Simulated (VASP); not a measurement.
All values below come from r2SCAN meta-GGA, VASP's PBE PAW potentials (set 64) (plane waves; VASP).

A VASP calculation is set up with these files.

File KPOINTS:
```
Regular mesh
0
G
  8 8 8
0 0 0
```

**INCAR**
```
PREC = Accurate
ALGO = Normal   ! blocked Davidson
NEDOS = 601
ENCUT = 520
METAGGA = R2SCAN
LMIXTAU = .True.
LORBIT = 11
LMAXMIX = 4
LWAVE = .False.
ISMEAR = -5
EDIFF = 1E-7
LCHARG = .False.
NELM = 100
SYSTEM = SrTe
ISIF = 2
LASPH = .True.
LREAL = .False.
```

File KPOINTS_OPT:
```
k-points along high-symmetry lines
10
Line-mode
Reciprocal
  0.000000   0.000000   0.000000 ! GAMMA
  0.500000   0.000000   0.500000 ! X

  0.500000   0.000000   0.500000 ! X
  0.625000   0.250000   0.625000 ! U

  0.375000   0.375000   0.750000 ! K
  0.000000   0.000000   0.000000 ! GAMMA

  0.000000   0.000000   0.000000 ! GAMMA
  0.500000   0.500000   0.500000 ! L

  0.500000   0.500000   0.500000 ! L
  0.500000   0.250000   0.750000 ! W

  0.500000   0.250000   0.750000 ! W
  0.500000   0.000000   0.500000 ! X
```

### POSCAR
```
SrTe
1.0
  0.0000000000   3.3558587580   3.3558587580
  3.3558587580   0.0000000000   3.3558587580
  3.3558587580   3.3558587580   0.0000000000
Sr Te
1 1
Cartesian
  0.0000000000   0.0000000000   0.0000000000
  3.3558587580   3.3558587580   3.3558587580
```

POTCAR, in this order: Sr_sv Te (PBE.64 set). Program: vasp_std.

The run wrote:

**OSZICAR**
```
       N       E                     dE             d eps       ncg     rms          rms(c)
DAV:   1     0.363633289534E+02    0.36363E+02   -0.71848E+03   696   0.118E+03
DAV:   2    -0.439477134541E+02   -0.80311E+02   -0.75618E+02   876   0.215E+02
DAV:   3    -0.484850210374E+02   -0.45373E+01   -0.45005E+01   984   0.476E+01
DAV:   4    -0.486925825220E+02   -0.20756E+00   -0.20713E+00  1096   0.917E+00
DAV:   5    -0.486951958685E+02   -0.26133E-02   -0.26129E-02   936   0.110E+00    0.128E+01
DAV:   6    -0.444869834411E+02    0.42082E+01   -0.19061E+00  1000   0.890E+00    0.880E+00
DAV:   7    -0.453350340645E+02   -0.84805E+00   -0.86357E-01   960   0.942E+00    0.149E+00
DAV:   8    -0.452907197092E+02    0.44314E-01   -0.62002E-01   884   0.654E+00    0.248E+00
DAV:   9    -0.444179338155E+02    0.87279E+00   -0.20169E-01   712   0.478E+00    0.121E+00
DAV:  10    -0.445470930059E+02   -0.12916E+00   -0.33801E-02   884   0.190E+00    0.335E-01
DAV:  11    -0.445220485266E+02    0.25044E-01   -0.10299E-01   712   0.358E+00    0.933E-01
DAV:  12    -0.445494793068E+02   -0.27431E-01   -0.28692E-02   704   0.192E+00    0.403E-01
DAV:  13    -0.445860667493E+02   -0.36587E-01   -0.87562E-03   728   0.906E-01    0.313E-01
DAV:  14    -0.445947795566E+02   -0.87128E-02   -0.15192E-03   808   0.485E-01    0.137E-01
DAV:  15    -0.445968066346E+02   -0.20271E-02   -0.11792E-03   756   0.442E-01    0.738E-02
DAV:  16    -0.445971845338E+02   -0.37790E-03   -0.26061E-04   928   0.182E-01    0.113E-01
DAV:  17    -0.445972173423E+02   -0.32809E-04   -0.35243E-05   864   0.671E-02    0.801E-02
DAV:  18    -0.445972488035E+02   -0.31461E-04   -0.62200E-05   776   0.980E-02    0.406E-02
DAV:  19    -0.445973018066E+02   -0.53003E-04   -0.31665E-05   920   0.642E-02    0.242E-02
DAV:  20    -0.445973024931E+02   -0.68656E-06   -0.71103E-06  1056   0.288E-02    0.566E-03
DAV:  21    -0.445973036744E+02   -0.11813E-05   -0.31181E-06   800   0.259E-02    0.312E-03
DAV:  22    -0.445973054350E+02   -0.17606E-05   -0.11461E-06   804   0.145E-02    0.440E-03
DAV:  23    -0.445973050673E+02    0.36777E-06   -0.11746E-07   720   0.399E-03    0.255E-03
DAV:  24    -0.445973050587E+02    0.85913E-08   -0.21019E-07   796   0.305E-03
   1 F= -.44597305E+02 E0= -.44597305E+02  d E =0.000000E+00
       N       E                     dE             ncg
       N       E                     dE             ncg
       N       E                     dE             ncg
```

### OUTCAR
```
------------------------ aborting loop because EDIFF is reached ----------------------------------------
  FORCE on cell =-STRESS in cart. coord.  units (eV):
  Direction    XX          YY          ZZ          XY          YZ          ZX
  --------------------------------------------------------------------------------------
  Total        0.0014073      0.0014073      0.0014073      0.0000000     -0.0000000     -0.0000000
  in kB        0.0298310      0.0298310      0.0298310      0.0000000     -0.0000000     -0.0000000
  external PRESSURE =       0.0298310 kB  Pullay stress =       0.0000000 kB
  volume of cell :       75.59
      direct lattice vectors                 reciprocal lattice vectors
     0.000000000  3.355858758  3.355858758    -0.148993160  0.148993160  0.148993160
     3.355858758  0.000000000  3.355858758     0.148993160 -0.148993160  0.148993160
     3.355858758  3.355858758  0.000000000     0.148993160  0.148993160 -0.148993160
 POSITION                                       TOTAL-FORCE (eV/Angst)
 -----------------------------------------------------------------------------------
      0.00000      0.00000      0.00000         0.000000     -0.000000      0.000000
      3.35586      3.35586      3.35586        -0.000000      0.000000     -0.000000
 -----------------------------------------------------------------------------------
    total drift:                                0.000000      0.000000      0.000000
  FREE ENERGIE OF THE ION-ELECTRON SYSTEM (eV)
  ---------------------------------------------------
  free  energy   TOTEN  =       -44.5973050587 eV

  energy  without entropy=      -44.5973050587  energy(sigma->0) =      -44.59730506

 total charge

# of ion       s       p       d       tot
------------------------------------------
    1        2.006   5.862   0.167   8.035
    2        1.339   2.199   0.003   3.542
--------------------------------------------------
tot          3.345   8.061   0.171  11.577
```
(Selected blocks of OUTCAR.)

File OUTCAR:
```
 val. band max:        2.4681915934   @ k =   0.0000   0.0000   0.0000

 cond. band min:       4.6189499931   @ k =   0.5000   0.5000   0.0000


 Fermi energy:         2.5144104670

 k-point     1 :       0.0000    0.0000    0.0000
  band No.  band energies     occupation
      1     -33.4847      2.00000
      2     -14.8470      2.00000
      3     -14.8470      2.00000
      4     -14.8470      2.00000
      5      -7.7305      2.00000
      6       2.4682      2.00000
      7       2.4682      2.00000
      8       2.4682      2.00000
      9       5.9739      0.00000
     10       6.2113      0.00000
     11       6.2113      0.00000
     12       6.2113      0.00000

 k-point     2 :       0.1250    0.0000    0.0000
  band No.  band energies     occupation
      1     -33.4842      2.00000
      2     -14.8642      2.00000
      3     -14.8476      2.00000
      4     -14.8476      2.00000
      5      -7.6469      2.00000
      6       1.8530      2.00000
      7       2.2599      2.00000
      8       2.2599      2.00000
      9       6.1311      0.00000
     10       6.4231      0.00000
     11       6.4231      0.00000
     12       6.7956      0.00000

 k-point     3 :       0.2500    0.0000    0.0000
  band No.  band energies     occupation
      1     -33.4828      2.00000
      2     -14.9052      2.00000
      3     -14.8493      2.00000
      4     -14.8493      2.00000
      5      -7.4356      2.00000
      6       0.8125      2.00000
      7       1.8530      2.00000
      8       1.8530      2.00000
      9       6.2028      0.00000
     10       6.9631      0.00000
     11       6.9631      0.00000
     12       8.1787      0.00000

 k-point     4 :       0.3750    0.0000    0.0000
  band No.  band energies     occupation
      1     -33.4814      2.00000
      2     -14.9451      2.00000
      3     -14.8509      2.00000
      4     -14.8509      2.00000
      5      -7.2074      2.00000
      6       0.0134      2.00000
...
```

Unless said otherwise, spin-orbit coupling is left out, though it shifts the bands of the heavy elements here.

The compound is SrTe in the rock salt structure. It was relaxed first.
